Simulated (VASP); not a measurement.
# GaP under strain

How do the gap and the pressure of GaP answer to a change of volume or shape? All runs use LDA. Left out of this account: 1 further run (self-consistent run: a reference on another mesh). The start is a cell from a database of measured crystal structures.

Method: LDA; plane waves and PAW (Ga_d, P), in VASP 6.6.1.

### Step 1. The starting structure

The structure is cubic, space group F-43m (No. 216). Conventional cell: a = 5.451 Å, b = 5.451 Å, c = 5.451 Å, α = 90.00°, β = 90.00°, γ = 90.00°. Nearest to Ga lie 4 P at 2.36 Å. P has 4 Ga at 2.36 Å nearest. Farther neighbours are not listed.

Coordinates:

```xyz
2
Lattice="0.0000 2.7252 2.7252 2.7252 0.0000 2.7252 2.7252 2.7252 0.0000" Properties=species:S:1:pos:R:3 pbc="T T T"
Ga    0.0000    0.0000    0.0000
P     1.3626    1.3626    1.3626
```

### Step 2. Bands, cell as listed

The mesh alone shows little of the dispersion and can miss band extrema, so KPOINTS_OPT adds a path through the symmetry points after the self-consistent cycle. LDA, the lowest rung, knows the local density alone.

Input file INCAR:

```
SYSTEM = GaP
PREC = Accurate
ENCUT = 400
EDIFF = 1E-06
NELM = 100
ISMEAR = -1
SIGMA = 0.05
LREAL = .FALSE.
ALGO = Normal
GGA = CA
NBANDS = 21
LORBIT = 11
LWAVE = .FALSE.
LCHARG = .FALSE.
KPAR = 2
```

Input file POSCAR:

```
GaP
1.0
    0.0000000000      2.7252500000      2.7252500000
    2.7252500000      0.0000000000      2.7252500000
    2.7252500000      2.7252500000      0.0000000000
Ga P
1 1
Direct
    0.0000000000      0.0000000000      0.0000000000
    0.2500000000      0.2500000000      0.2500000000
```

Input file KPOINTS:

```
Automatic mesh
0
Gamma
8 8 8
0 0 0
```

Input file KPOINTS_OPT:

```
Line mode
16
Line-mode
Reciprocal
  0.00000000   0.00000000   0.00000000 GAMMA
  0.50000000   0.00000000   0.50000000 X

  0.50000000   0.00000000   0.50000000 X
  0.50000000   0.25000000   0.75000000 W

  0.50000000   0.25000000   0.75000000 W
  0.37500000   0.37500000   0.75000000 K

  0.37500000   0.37500000   0.75000000 K
  0.00000000   0.00000000   0.00000000 GAMMA

  0.00000000   0.00000000   0.00000000 GAMMA
  0.50000000   0.50000000   0.50000000 L

  0.50000000   0.50000000   0.50000000 L
  0.62500000   0.25000000   0.62500000 U

  0.62500000   0.25000000   0.62500000 U
  0.50000000   0.25000000   0.75000000 W

  0.50000000   0.25000000   0.75000000 W
  0.50000000   0.50000000   0.50000000 L

  0.50000000   0.50000000   0.50000000 L
  0.37500000   0.37500000   0.75000000 K

  0.62500000   0.25000000   0.62500000 U
  0.50000000   0.00000000   0.50000000 X
```

Potentials, in the order of the species: Ga_d and P (LDA family, release 64).

On the command line:

```console
$ mpirun -np 2 vasp_std
```

Output:

```text
[banner, memory and clock lines left out]
running    2 mpi-ranks, on    1 nodes
 distrk:  each k-point on    1 cores,    2 groups
 distr:  one band on    1 cores,    1 groups

 POSCAR found type information on POSCAR GaP
 POSCAR found :  2 types and       2 ions
 LDA part: xc-table for (Slater(with rela. corr.)+CA(PZ))
 , standard interpolation
 POSCAR, INCAR and KPOINTS ok, starting setup
 FFT: planning ... GRIDC
 FFT: planning ... GRID_SOFT
 FFT: planning ... GRID
 WAVECAR not read
 entering main loop
       N       E                     dE             d eps       ncg     rms          rms(c)
DAV:   1     0.925548395810E+02    0.92555E+02   -0.73009E+03  1402   0.107E+03
DAV:   2    -0.128985953440E+01   -0.93845E+02   -0.86955E+02  1288   0.285E+02
DAV:   3    -0.105726648266E+02   -0.92828E+01   -0.91997E+01  1478   0.611E+01
DAV:   4    -0.107563119140E+02   -0.18365E+00   -0.18353E+00  1444   0.902E+00
DAV:   5    -0.107586904554E+02   -0.23785E-02   -0.23784E-02  1398   0.102E+00    0.431E+00
DAV:   6    -0.104911417683E+02    0.26755E+00   -0.23864E-01  1841   0.773E+00    0.278E+00
DAV:   7    -0.104442472361E+02    0.46895E-01   -0.62924E-02  1516   0.147E+00    0.102E+00
DAV:   8    -0.104394821058E+02    0.47651E-02   -0.95717E-03  1422   0.841E-01    0.218E-01
DAV:   9    -0.104394310809E+02    0.51025E-04   -0.89912E-04  1722   0.295E-01    0.628E-02
DAV:  10    -0.104394300330E+02    0.10479E-05   -0.45220E-05  1784   0.681E-02    0.294E-02
DAV:  11    -0.104394360479E+02   -0.60149E-05   -0.95618E-06  1404   0.336E-02    0.949E-03
DAV:  12    -0.104394358411E+02    0.20683E-06   -0.34501E-07   918   0.453E-03
   1 F= -.10439436E+02 E0= -.10439436E+02  d E =-.129183E-07
 Start KPOINTS_OPT (optional k-point list driver)
k-point batch [1-29\160]
       N       E                     dE             ncg
DAV:   1     0.210245073373E+02   -0.12685E+05     1383
DAV:   2    -0.277298709839E+04   -0.27940E+04     1299
DAV:   3    -0.305012155649E+04   -0.27713E+03     1448
DAV:   4    -0.305532875704E+04   -0.52072E+01     1446
DAV:   5    -0.305539263882E+04   -0.63882E-01     1411
DAV:   6    -0.305539502843E+04   -0.23896E-02     1744
DAV:   7    -0.305539505707E+04   -0.28640E-04     1449
DAV:   8    -0.305539505772E+04   -0.64040E-06     1259
[...]
k-point batch [146-160\160]
       N       E                     dE             ncg
DAV:   1     0.759132586533E+04   -0.92724E+04      712
DAV:   2     0.613341701083E+04   -0.14579E+04      703
DAV:   3     0.599215382588E+04   -0.14126E+03      805
DAV:   4     0.598966963866E+04   -0.24842E+01      761
DAV:   5     0.598964097938E+04   -0.28659E-01      758
DAV:   6     0.598963988365E+04   -0.10957E-02      908
DAV:   7     0.598963987364E+04   -0.10009E-04      752
DAV:   8     0.598963987328E+04   -0.36391E-06      624
```

Run time: 68 s. Hardware: 2 MPI ranks of AMD EPYC 7R13 (Zen 3), shared host; peak memory 0.26 GiB; 2.2 min of CPU time.

The logs omit lines about the potential files and the build; timing stands in the text.

OUTCAR, selected parts (step 2):

```text
ion  position               nearest neighbor table
   1  0.000  0.000  0.000-   2 2.36   2 2.36   2 2.36   2 2.36
   2  0.250  0.250  0.250-   1 2.36   1 2.36   1 2.36   1 2.36

  LATTYP: Found a face centered cubic cell.
 ALAT       =     5.4505000000

 Subroutine GETGRP returns: Found 24 space group operations
 (whereof 24 operations were pure point group operations)

The static configuration has the point symmetry T_d .

 Found     29 irreducible k-points:

   k-points           NKPTS =     29   k-points in BZ     NKDIM =     29   number of bands    NBANDS=     21

   dimension x,y,z NGX =    28 NGY =   28 NGZ =   28
   dimension x,y,z NGXF=    56 NGYF=   56 NGZF=   56

   ENCUT  =  400.0 eV  29.40 Ry    5.42 a.u.   6.29  6.29  6.29*2*pi/ulx,y,z

   NELECT =      18.0000    total number of electrons

 k-points in reciprocal lattice and weights: Automatic mesh
   0.00000000  0.00000000  0.00000000       0.002
   0.12500000  0.00000000  0.00000000       0.016
   0.25000000  0.00000000  0.00000000       0.016
   0.37500000  0.00000000  0.00000000       0.016
   0.50000000  0.00000000  0.00000000       0.008
   0.12500000  0.12500000  0.00000000       0.012
   0.25000000  0.12500000  0.00000000       0.047
   0.37500000  0.12500000  0.00000000       0.047
   0.50000000  0.12500000  0.00000000       0.047
[...]
-0.37500000  0.50000000  0.12500000       0.023
  -0.25000000  0.50000000  0.25000000       0.012

 average (electrostatic) potential at core
       1 -66.5595       2 -84.6281

 E-fermi :   5.2184

 k-point     1 :       0.0000    0.0000    0.0000
  band No.  band energies     occupation
    ...
      5     -10.1005      2.00000
      6      -8.0048      2.00000
      7       4.5048      2.00000
      8       4.5048      2.00000
      9       4.5048      2.00000
     10       6.1414      0.00000
     11       8.2970      0.00000
     12       8.2970      0.00000
     13       8.2970      0.00000
     14      12.9974      0.00000
    ...

 k-point     2 :       0.1250    0.0000    0.0000
  band No.  band energies     occupation
    ...
      5     -10.1006      2.00000
      6      -7.8025      2.00000
      7       2.8334      2.00000
      8       4.2710      2.00000
      9       4.2710      2.00000
     10       6.8031      0.00000
     11       8.6502      0.00000
     12       8.6502      0.00000
     13       8.8515      0.00000
     14      13.6386      0.00000
    ...

 k-point     3 :       0.2500    0.0000    0.0000
  band No.  band energies     occupation
    ...
      5     -10.0996      2.00000
      6      -7.2275      2.00000
      7       0.5747      2.00000
      8       3.8334      2.00000
      9       3.8334      2.00000
     10       6.5079      0.00000
     11       9.1599      0.00000
     12       9.1599      0.00000
     13      10.6943      0.00000
     14      13.4372      0.00000
    ...

  Total       -0.7240973     -0.7240973     -0.7240973     -0.0000000      0.0000000     -0.0000000
  in kB      -28.6588308    -28.6588308    -28.6588308     -0.0000000      0.0000000     -0.0000000
  external PRESSURE =     -28.6588308 kB  Pullay stress =       0.0000000 kB

  energy-cutoff  :      400.00
  volume of cell :       40.48
      direct lattice vectors                 reciprocal lattice vectors
     0.000000000  2.725250000  2.725250000    -0.183469406  0.183469406  0.183469406
     2.725250000  0.000000000  2.725250000     0.183469406 -0.183469406  0.183469406
     2.725250000  2.725250000  0.000000000     0.183469406  0.183469406 -0.183469406

 POSITION                                       TOTAL-FORCE (eV/Angst)
 -----------------------------------------------------------------------------------
      0.00000      0.00000      0.00000         0.000000     -0.000000     -0.000000
      1.36262      1.36262      1.36262        -0.000000      0.000000      0.000000
 -----------------------------------------------------------------------------------
    total drift:                                0.000001      0.000001      0.000001

  FREE ENERGIE OF THE ION-ELECTRON SYSTEM (eV)
  ---------------------------------------------------
  free  energy   TOTEN  =       -10.4394358411 eV

  energy  without entropy=      -10.4394358282  energy(sigma->0) =      -10.43943583

 total charge
# of ion       s       p       d       tot
------------------------------------------
    1        0.875   0.859  10.010  11.745
    2        1.025   1.513   0.000   2.538
--------------------------------------------------
tot          1.900   2.372  10.010  14.282

[... 3 further parts left out ...]
```

Spin-orbit coupling is off here; it would split degenerate levels. At this level the cell is under a tension of 2.9 GPa, so at these settings it is away from equilibrium.

This step gave:

| Item | Value |
| --- | --- |
| SCF cycles | 12 |
| electrons | 18 |
| bands | 21 |
| irreducible k-points | 29 |
| symmetry operations | 24 |
| free energy (TOTEN) | -10.44 eV |
| Fermi energy | 5.218 eV |
| pressure | -2.866 GPa |
| metallic | no |
| least gap on mesh and path | 1.440 eV |
| least direct gap on mesh and path | 1.637 eV |
| valence top at k | 0, 0, 0 |
| conduction bottom at k | 0.4333, 0, 0.4333 |
| least direct gap at k | 0, 0, 0 |

The electronic bands at the labelled points (eV, zero at the valence-band top; v1 is the highest filled band, c1 the lowest empty one):

| point | v3 | v2 | v1 | c1 | c2 | c3 | c4 |
| --- | --- | --- | --- | --- | --- | --- | --- |
| Γ | 0.00 | 0.00 | 0.00 | 1.64 | 3.79 | 3.79 | 3.79 |
| 0.47 of the way | -3.45 | -1.57 | -1.57 | 2.16 | 3.69 | 6.38 | 6.38 |
| X | -6.84 | -2.71 | -2.71 | 1.50 | 1.68 | 10.45 | 10.45 |
| 0.47 of the way | -6.75 | -3.16 | -3.09 | 2.50 | 2.69 | 8.57 | 8.67 |
| W | -6.63 | -3.62 | -3.47 | 4.59 | 4.78 | 5.97 | 6.02 |
| 0.47 of the way | -6.62 | -3.87 | -2.90 | 3.16 | 4.76 | 6.77 | 7.13 |
| K | -6.63 | -3.99 | -2.28 | 2.04 | 4.69 | 8.13 | 8.15 |
| 0.47 of the way | -4.56 | -2.70 | -0.77 | 3.18 | 5.02 | 5.07 | 5.74 |
| Γ | 0.00 | 0.00 | 0.00 | 1.64 | 3.79 | 3.79 | 3.79 |
| 0.47 of the way | -3.64 | -0.61 | -0.61 | 2.06 | 4.61 | 4.61 | 5.92 |
| L | -6.71 | -1.13 | -1.13 | 1.51 | 4.63 | 4.63 | 8.05 |
| 0.47 of the way | -6.55 | -2.86 | -1.58 | 2.65 | 4.66 | 5.73 | 7.80 |
| U | -6.63 | -3.99 | -2.28 | 2.04 | 4.69 | 8.13 | 8.15 |
| 0.47 of the way | -6.62 | -3.89 | -2.78 | 2.93 | 4.75 | 6.96 | 7.32 |
| W | -6.63 | -3.62 | -3.47 | 4.59 | 4.78 | 5.97 | 6.02 |
| 0.53 of the way | -6.51 | -3.10 | -1.86 | 3.23 | 4.16 | 6.23 | 7.82 |
| L | -6.71 | -1.13 | -1.13 | 1.51 | 4.63 | 4.63 | 8.05 |
| 0.53 of the way | -6.51 | -3.15 | -1.68 | 2.63 | 4.91 | 6.03 | 7.54 |
| K | -6.63 | -3.99 | -2.28 | 2.04 | 4.69 | 8.13 | 8.15 |
| jump to U | -6.63 | -3.99 | -2.28 | 2.04 | 4.69 | 8.13 | 8.15 |
| 0.47 of the way | -6.78 | -3.34 | -2.58 | 1.71 | 2.74 | 9.29 | 9.48 |
| X | -6.84 | -2.71 | -2.71 | 1.50 | 1.68 | 10.45 | 10.45 |

Of the projections kept (Ga, P), the largest for each band there; the rest of the weight can lie on other orbitals:

| point | v3 | v2 | v1 | c1 | c2 | c3 | c4 |
| --- | --- | --- | --- | --- | --- | --- | --- |
| Γ | P 0.72 | P 0.72 | P 0.72 | Ga 0.50 | Ga 0.92 | Ga 0.92 | Ga 0.92 |
| X | Ga 0.76 | P 0.59 | P 0.59 | Ga 0.72 | Ga 0.74 | Ga 0.63 | Ga 0.63 |
| W | Ga 0.78 | P 0.60 | P 0.52 | P 0.66 | P 0.52 | Ga 0.77 | Ga 0.96 |
| K | Ga 0.75 | P 0.56 | P 0.59 | Ga 0.72 | Ga 0.50 | Ga 0.56 | Ga 0.64 |
| Γ | P 0.72 | P 0.72 | P 0.72 | Ga 0.50 | Ga 0.92 | Ga 0.92 | Ga 0.92 |
| L | Ga 0.63 | P 0.63 | P 0.63 | Ga 0.65 | Ga 0.83 | Ga 0.83 | P 0.60 |

The electronic bands as a text plot (rows in eV, shown from -6.8 to 7.4 only):

```
    7.1 |   ++         +  +                  +  +  +        +
    6.5 |            ++    +          +      +   +  ++
    5.9 |   +         +   +++++             +     ++       +
    5.3 |                +  ++ +     +     + ++       +   + +
    4.7 | ++         ++++     + +   +++++++++  ++++++  +++++ +
    4.1 |+           ++        +++ ++            + + ++       +
    3.5 |+++++      +            ++                 ++
    2.9 | ++  +        +   +++++            +   +     +    +
    2.3 |   +  +   +    +++     +  +++     + +++       +  + ++ +
    1.7 |+   ++++++              ++   +++++             ++    +++
    1.1 |       +
    0.6 |
    0.0 |*                     ******
   -0.6 | **                 ** *  * ***
   -1.2 | * *              **  **       ****          *****
   -1.8 |  * **          **   *     *      ***       * * * **
   -2.4 |      **       *                     ***   * *   *  ***
   -3.0 |   *    ***   *     * *     *      *    * * *     *   **
   -3.6 |           ****   ** *              *   ****       * *
   -4.2 |    *          ***           *       ***            *
   -4.8 |     *              *
   -5.4 |      *            *          *
   -6.0 |                  *            *
   -6.5 |       ***********              ************************
         Γ       X    W  K        Γ      L     U  W     L   K|U X
```

The gap is 1.44 eV, indirect, from Γ to a point between the labelled ones.

(Part 1 of 4 ends here.)

[Lines on the potential files, build, host, timing and source positions are cut from VASP's logs without a mark.]

[Logs are printed without paths, hosts, clocks, repeated set-up lines and the standing remarks that a program may print on its own settings, such as how far it seeks lower states.]

[Hosts, paths, dates, database ids (printed as entryN), source tags and the programs' standing remarks are cut or masked in the printed files.]

[A measured line is paired with the nearest computed mode of its activity, which favours agreement.]

[In band tables of VASP the shares of atoms and orbitals are scaled to a sum of 1 inside the atoms' spheres.]
